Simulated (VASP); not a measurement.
# SiBr₂: screened Coulomb integrals of an active space by constrained RPA

SiBr₂, molecule in box, 3 atoms in the cell.

| Functional | Screened Coulomb integral, mean over all pairs of target states (eV) | Bare Coulomb integral, mean over all pairs (eV) | Screened exchange between different states, mean (eV) | Bare exchange between different states, mean (eV) | Time (s) |
|---|---|---|---|---|---|
| LDA | 5.57 | 8.36 | 0.42 | 0.73 | 173 |
| PBE | 5.59 | 8.37 | 0.42 | 0.73 | 166 |
| r2SCAN | 5.83 | 8.47 | 0.46 | 0.78 | 298 |
| PBE0 | 6.19 | 8.41 | 0.47 | 0.75 | 168 |
| HSE06 | 5.93 | 8.42 | 0.46 | 0.75 | 166 |

Limits: the molecule sits in a small periodic box, and no larger one was tried.

## Input of the first row

INCAR.step1:
```
SYSTEM = SiBr2
  ENCUT = 350
  PREC = Accurate
  ISMEAR = -1
  SIGMA = 0.02
  LASPH = .True.
  EDIFF = 1E-7
  GGA = CA
  ALGO = Normal
  NELM = 150
  LWAVE = .True.
  LCHARG = .False.
```

INCAR.step2, as INCAR.step1 but for:
```
- ALGO = Normal
- NELM = 150
+ ALGO = Exact
+ NELM = 1
+ NBANDS = 129
+ LOPTICS = .True.
```

INCAR.step3:
```
SYSTEM = SiBr2
  ENCUT = 350
  PREC = Accurate
  ISMEAR = -1
  SIGMA = 0.02
  LASPH = .True.
  GGA = CA
  ALGO = CRPA
  NBANDS = 132
  ENCUTGW = 90
  PRECFOCK = Fast
  LOCALIZED_BASIS = BLOCH
  LWAVE = .False.
  LCHARG = .False.
  NCRPA_BANDS = 9 10
  NTARGET_STATES = 9 10
```

KPOINTS:
```
k-points
0
Gamma
  1 1 1
```

POSCAR:
```
SiBr2
1.0
    6.7500000000      0.0000000000      0.0000000000
    0.0000000000      8.1300000000      0.0000000000
    0.0000000000      0.0000000000      6.0500000000
Br Si
2 1
Direct
    0.6292666700      0.6927859800      0.5865537200
    0.4528074100      0.3072140200      0.4247851400
    0.3707333300      0.5751476000      0.4134462800
```

Commands (each step's output is kept before the next begins):
```
cat potpaw_LDA.64/Br_GW/POTCAR potpaw_LDA.64/Si_GW/POTCAR > POTCAR
cp INCAR.step1 INCAR
mpirun -np 4 vasp_std > vasp.out
cp INCAR.step2 INCAR
mpirun -np 4 vasp_std > vasp.out
cp INCAR.step3 INCAR
mpirun -np 4 vasp_std > vasp.out
```

Changes of the last row against the first:
```
(all steps)
- GGA = CA
+ GGA = PE
+ LHFCALC = True
+ HFSCREEN = 0.2
- cat potpaw_LDA.64/Br_GW/POTCAR potpaw_LDA.64/Si_GW/POTCAR > POTCAR
+ cat potpaw_PBE.64/Br_GW/POTCAR potpaw_PBE.64/Si_GW/POTCAR > POTCAR
```

VASP 6.6.1 took 173 s on 4 cores (Intel Xeon Platinum 8259CL @ 2.50GHz (Skylake/Cascade Lake)), a shared host.
